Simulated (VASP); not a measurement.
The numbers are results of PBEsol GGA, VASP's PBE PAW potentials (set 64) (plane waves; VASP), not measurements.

VASP input:

**INCAR**
```
LWAVE  =  .FALSE.
ALGO  =  Normal
EDIFF  =  1E-7   ! SCF stop (eV)
LORBIT  =  11
SIGMA  =  0.05   ! width (eV)
SYSTEM  =  TaS2
LREAL  =  .FALSE.   ! projection in real space or not
ENCUT  =  400   ! plane-wave cut-off (eV)
ICHARG  =  11
LASPH  =  .TRUE.   ! aspherical one-centre terms
PREC  =  Accurate
GGA  =  PS   ! PBEsol
ISMEAR  =  0
NELM  =  100   ! most electronic steps
LCHARG  =  .FALSE.
LMAXMIX  =  6
```

File POSCAR:
```
TaS2
1
    3.3204554265    -0.0000000420     0.0000000000
   -1.6602272873     2.8755987856    -0.0000000000
    0.0000000000    -0.0000000000     5.9674537112
Ta S
1 2
Direct
  0.0000000000   0.0000000000   0.0000000000
  0.3333330000   0.6666670000   0.2581602869
  0.6666670000   0.3333330000   0.7418397131
```

KPOINTS:
```
k-points along high-symmetry lines
10
Line-mode
Reciprocal
  0.000000   0.000000   0.000000 ! GAMMA
  0.500000   0.000000   0.000000 ! M

  0.500000   0.000000   0.000000 ! M
  0.333333   0.333333   0.000000 ! K

  0.333333   0.333333   0.000000 ! K
  0.000000   0.000000   0.000000 ! GAMMA

  0.000000   0.000000   0.000000 ! GAMMA
  0.000000   0.000000   0.500000 ! A

  0.000000   0.000000   0.500000 ! A
  0.500000   0.000000   0.500000 ! L

  0.500000   0.000000   0.500000 ! L
  0.333333   0.333333   0.500000 ! H

  0.333333   0.333333   0.500000 ! H
  0.000000   0.000000   0.500000 ! A

  0.500000   0.000000   0.500000 ! L
  0.500000   0.000000   0.000000 ! M

  0.333333   0.333333   0.500000 ! H
  0.333333   0.333333   0.000000 ! K
```

POTCAR, in this order: Ta_pv S (PBE.64 set). Program: vasp_std. Read from the step before: CHGCAR.

The resulting files:

File OSZICAR:
```
       N       E                     dE             d eps       ncg     rms          rms(c)
DAV:   1     0.125971020017E+03    0.12597E+03   -0.10408E+04  2764   0.113E+03
DAV:   2    -0.185424716262E+02   -0.14451E+03   -0.14238E+03  3610   0.287E+02
DAV:   3    -0.236032040392E+02   -0.50607E+01   -0.49895E+01  3596   0.531E+01
DAV:   4    -0.236767962788E+02   -0.73592E-01   -0.73522E-01  3579   0.655E+00
DAV:   5    -0.236782802226E+02   -0.14839E-02   -0.14837E-02  3780   0.828E-01
DAV:   6    -0.236783182506E+02   -0.38028E-04   -0.38027E-04  3615   0.134E-01
DAV:   7    -0.236783194864E+02   -0.12358E-05   -0.12352E-05  3801   0.216E-02
DAV:   8    -0.236783195256E+02   -0.39189E-07   -0.38758E-07  3222   0.374E-03
   1 F= -.23678320E+02 E0= -.23677460E+02  d E =-.171886E-02
```

File OUTCAR:
```
 val. band max:        5.5533725451   @ k =   0.1481   0.1481   0.0000

 cond. band min:       5.6913730959   @ k =   0.0000   0.0000   0.5000



 k-point     1 :       0.0000    0.0000    0.0000
  band No.  band energies     occupation
      1     -29.6459      2.00000
      2     -29.6088      2.00000
      3     -29.6088      2.00000
      4      -9.4504      2.00000
      5      -7.5140      2.00000
      6      -1.5053      2.00000
      7       1.7494      2.00000
      8       1.7494      2.00000
      9       4.1883      2.00000
     10       4.9956      2.00000
     11       4.9956      2.00000
     12       5.4539      2.00000
     13       5.7190      0.02247
     14       5.7190      0.02245
     15       9.4038      0.00000

 k-point     2 :       0.0556    0.0000    0.0000
  band No.  band energies     occupation
      1     -29.6440      2.00000
      2     -29.6186      2.00000
      3     -29.6110      2.00000
      4      -9.4016      2.00000
      5      -7.5110      2.00000
      6      -1.4442      2.00000
      7       1.6400      2.00000
      8       1.7750      2.00000
      9       4.2303      2.00000
     10       4.5262      2.00000
     11       4.7385      2.00000
     12       5.4852      1.99999
     13       5.9166      0.00000
     14       5.9781      0.00000
     15       9.2837      0.00000

 k-point     3 :       0.1111    0.0000    0.0000
  band No.  band energies     occupation
      1     -29.6470      2.00000
      2     -29.6385      2.00000
      3     -29.6175      2.00000
      4      -9.2585      2.00000
      5      -7.5022      2.00000
      6      -1.2646      2.00000
      7       1.3788      2.00000
      8       1.8432      2.00000
      9       3.6648      2.00000
     10       4.2951      2.00000
     11       4.3269      2.00000
     12       5.4275      2.00000
     13       6.1837      0.00000
     14       6.3918      0.00000
     15       9.1478      0.00000

...
```

The density is held fixed in this step, so its total energy and stress have no physical meaning. Without a dispersion term in the relaxation, distances and binding between the weakly bound layers, chains or molecules are unreliable, and so is what depends on them. Unless said otherwise, spin-orbit coupling is left out, though it shifts the bands of the heavy elements here.

The structure was generated: TaS2 was put into the CdI2 type (P-3m1), which need not be its known phase. It was relaxed first, which changed the volume by -12 %. The electron count is odd and the run is not spin-polarised, which forces a metal.
